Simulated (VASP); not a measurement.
CsSnI₃ (cubic perovskite) is relaxed at rising pressure, each step from the one before. Symmetry mostly holds the structure type, and other phases were not tried. The mesh and smearing change between 0 and 5 GPa, which can leave a small step in the series.

Given:

```
CELL_PARAMETERS angstrom
      6.15700     0.00000     0.00000
      0.00000     6.15700     0.00000
      0.00000     0.00000     6.15700
ATOMIC_POSITIONS crystal
  Cs 0.00000 0.00000 0.00000
  Sn 0.50000 0.50000 0.50000
  I  0.50000 0.00000 0.50000
  I  0.00000 0.50000 0.50000
  I  0.50000 0.50000 0.00000
```

Calculation: PBEsol GGA, VASP's PBE PAW potentials (set 64) (plane waves; VASP). Run with 500 eV cut-off, Γ-centred meshes, Gaussian smearing of 0.050 eV at 0 GPa and first-order Methfessel–Paxton smearing of 0.1 eV at all higher pressures, potentials Cs_sv Sn_d I.

Unless said otherwise, spin-orbit coupling is left out, though it shifts the bands of the heavy elements here.

```csv
P (GPa),V (Å³/atom),H − H(0) (eV/atom),space group,gap on the mesh (eV),k-mesh
0,46.68,0.000,Pm-3m,0.14,4×4×4
5,38.60,1.290,Pm-3m,0.00,6×6×6
10,34.85,2.431,Pm-3m,0.00,6×6×6
20,30.48,4.455,Pm-3m,0.00,6×6×6
30,27.92,6.273,Pm-3m,0.00,6×6×6
45,25.41,8.763,Pm-3m,0.00,6×6×6
```

Pressures at which the relaxation failed are left out.

The compound is CsSnI3 in the cubic perovskite structure, the ideal cubic form; the compound distorts at low or room temperature.
